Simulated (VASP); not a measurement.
These are r2SCAN meta-GGA, VASP's PBE PAW potentials (set 64) (plane waves; VASP) values and carry that method's errors.

A VASP calculation is set up with these files.

File KPOINTS_OPT:
```
k-points along high-symmetry lines
10
Line-mode
Reciprocal
  0.000000   0.000000   0.000000 ! GAMMA
  0.000000   0.500000   0.000000 ! X

  0.000000   0.500000   0.000000 ! X
  0.500000   0.500000   0.000000 ! M

  0.500000   0.500000   0.000000 ! M
  0.000000   0.000000   0.000000 ! GAMMA

  0.000000   0.000000   0.000000 ! GAMMA
  0.500000   0.500000   0.500000 ! R

  0.500000   0.500000   0.500000 ! R
  0.000000   0.500000   0.000000 ! X

  0.500000   0.500000   0.500000 ! R
  0.500000   0.500000   0.000000 ! M
```

INCAR:
```
# general
SYSTEM   =  F
PREC     =  Accurate
ENCUT    =  520   # plane-wave cut-off (eV)
LREAL    =  .FALSE.   # projection in real space or not
LASPH    =  .TRUE.   # aspherical one-centre terms

# electronic loop
EDIFF    =  1E-7
NELM     =  100   # most electronic steps
ALGO     =  Normal
LMIXTAU  =  .TRUE.

# smearing
ISMEAR   =  -5   # tetrahedra, Bloechl

# functional
METAGGA  =  R2SCAN

# ions
ISIF     =  2   # forces and stress, cell fixed

# output
LWAVE    =  .FALSE.
LCHARG   =  .FALSE.
LORBIT   =  11   # lm-projected
NEDOS    =  601
```

### KPOINTS
```
Automatic mesh
0
Gamma
8 8 8
0 0 0
```

### POSCAR
```
F
1
    4.1497428361     0.0000000000    -0.0000000000
   -0.0000000000     4.1497428361     0.0000000000
   -0.0000000000     0.0000000000     4.1497428361
F
8
Direct
  0.0000000000   1.0000000000   1.0000000000
  0.5000000000   0.5000000000   0.5000000000
  0.2500000000   0.5000000000   0.0000000000
  0.0000000000   0.7500000000   0.5000000000
  0.7500000000   0.5000000000   0.0000000000
  0.0000000000   0.2500000000   0.5000000000
  0.5000000000   0.0000000000   0.7500000000
  0.5000000000   1.0000000000   0.2500000000
```

POTCAR, in this order: F (PBE.64 set). Program: vasp_std.

Output

**OSZICAR**
```
       N       E                     dE             d eps       ncg     rms          rms(c)
DAV:   1     0.346730876131E+03    0.34673E+03   -0.36235E+04  2310   0.174E+03
DAV:   2    -0.230985324112E+02   -0.36983E+03   -0.36393E+03  2829   0.399E+02
DAV:   3    -0.364945661204E+02   -0.13396E+02   -0.13294E+02  2370   0.742E+01
DAV:   4    -0.365799708155E+02   -0.85405E-01   -0.85319E-01  2363   0.663E+00
DAV:   5    -0.365804253778E+02   -0.45456E-03   -0.45373E-03  2363   0.504E-01    0.713E+00
DAV:   6    -0.218684373472E+02    0.14712E+02   -0.56556E+00  2323   0.184E+01    0.417E+00
DAV:   7    -0.154565892153E+02    0.64118E+01   -0.13220E+00  2340   0.919E+00    0.405E+00
DAV:   8    -0.155071609717E+02   -0.50572E-01   -0.60044E-01  2395   0.465E+00    0.251E+00
DAV:   9    -0.223440707453E+02   -0.68369E+01   -0.20531E+00  2314   0.794E+00    0.145E+00
DAV:  10    -0.157434203886E+02    0.66007E+01   -0.14943E+00  2311   0.781E+00    0.229E-01
DAV:  11    -0.157594539120E+02   -0.16034E-01   -0.12449E-02  2332   0.891E-01    0.168E-01
DAV:  12    -0.158930870137E+02   -0.13363E+00   -0.26480E-02  2320   0.170E+00    0.971E-02
DAV:  13    -0.158957021783E+02   -0.26152E-02   -0.12322E-03  2341   0.302E-01    0.388E-02
DAV:  14    -0.158949016180E+02    0.80056E-03   -0.46126E-04  2331   0.160E-01    0.125E-02
DAV:  15    -0.158966507754E+02   -0.17492E-02   -0.36447E-04  2330   0.186E-01    0.145E-02
DAV:  16    -0.158967763875E+02   -0.12561E-03   -0.16543E-05  2356   0.372E-02    0.478E-03
DAV:  17    -0.158967772319E+02   -0.84432E-06   -0.24133E-06  2337   0.129E-02    0.193E-03
DAV:  18    -0.158967812455E+02   -0.40137E-05   -0.43352E-07  1751   0.656E-03    0.135E-03
DAV:  19    -0.158967829444E+02   -0.16988E-05   -0.61555E-07  2333   0.792E-03    0.613E-04
DAV:  20    -0.158967833517E+02   -0.40730E-06   -0.11260E-07  1216   0.325E-03    0.918E-05
DAV:  21    -0.158967833483E+02    0.34106E-08   -0.14181E-08  1186   0.916E-04
   1 F= -.15896783E+02 E0= -.15896783E+02  d E =0.000000E+00
       N       E                     dE             ncg
       N       E                     dE             ncg
```

### OUTCAR
```
------------------------ aborting loop because EDIFF is reached ----------------------------------------
  FORCE on cell =-STRESS in cart. coord.  units (eV):
  Direction    XX          YY          ZZ          XY          YZ          ZX
  --------------------------------------------------------------------------------------
  Total       -0.0085178     -0.0085178     -0.0085178      0.0000000     -0.0000000      0.0000000
  in kB       -0.1909730     -0.1909730     -0.1909730      0.0000000     -0.0000000      0.0000000
  external PRESSURE =      -0.1909730 kB  Pullay stress =       0.0000000 kB
  volume of cell :       71.46
      direct lattice vectors                 reciprocal lattice vectors
     4.149742836  0.000000000  0.000000000     0.240978788  0.000000000  0.000000000
     0.000000000  4.149742836  0.000000000     0.000000000  0.240978788  0.000000000
     0.000000000  0.000000000  4.149742836     0.000000000  0.000000000  0.240978788
 POSITION                                       TOTAL-FORCE (eV/Angst)
 -----------------------------------------------------------------------------------
      0.00000      0.00000      0.00000        -0.000000     -0.000000      0.000000
      2.07487      2.07487      2.07487        -0.000000     -0.000000      0.000000
      1.03744      2.07487      0.00000        -0.000000     -0.000000      0.000000
      0.00000      3.11231      2.07487        -0.000000     -0.000000     -0.000000
      3.11231      2.07487      0.00000         0.000000     -0.000000     -0.000000
      0.00000      1.03744      2.07487         0.000000     -0.000000      0.000000
      2.07487      0.00000      3.11231        -0.000000      0.000000     -0.000000
      2.07487      0.00000      1.03744        -0.000000      0.000000      0.000000
 -----------------------------------------------------------------------------------
    total drift:                                0.000000      0.000000     -0.000000
  FREE ENERGIE OF THE ION-ELECTRON SYSTEM (eV)
  ---------------------------------------------------
  free  energy   TOTEN  =       -15.8967833483 eV

  energy  without entropy=      -15.8967833483  energy(sigma->0) =      -15.89678335

 total charge

# of ion       s       p       d       tot
------------------------------------------
    1        1.778   3.998   0.000   5.776
    2        1.778   3.998   0.000   5.776
    3        1.777   4.017   0.000   5.794
    4        1.777   4.017   0.000   5.794
    5        1.777   4.017   0.000   5.794
    6        1.777   4.017   0.000   5.794
    7        1.777   4.017   0.000   5.794
    8        1.777   4.017   0.000   5.794
--------------------------------------------------
tot         14.218  32.098   0.000  46.316
```
(Selected blocks of OUTCAR.)

For a metal the tetrahedron method with Blöchl corrections gives inexact stress and forces.

The structure comes from a measured F entry (Pm-3n) of the Crystallography Open Database, whose conditions weren't checked. Real fluorine consists of F2 molecules, but this cell has only single atoms on the sites, with no F2 bonds. It was relaxed first, which changed the volume by -76 %. The result is a hypothetical atomic, metallic lattice, run without spin polarization, so its energy, volume and metallic state don't describe real solid fluorine.
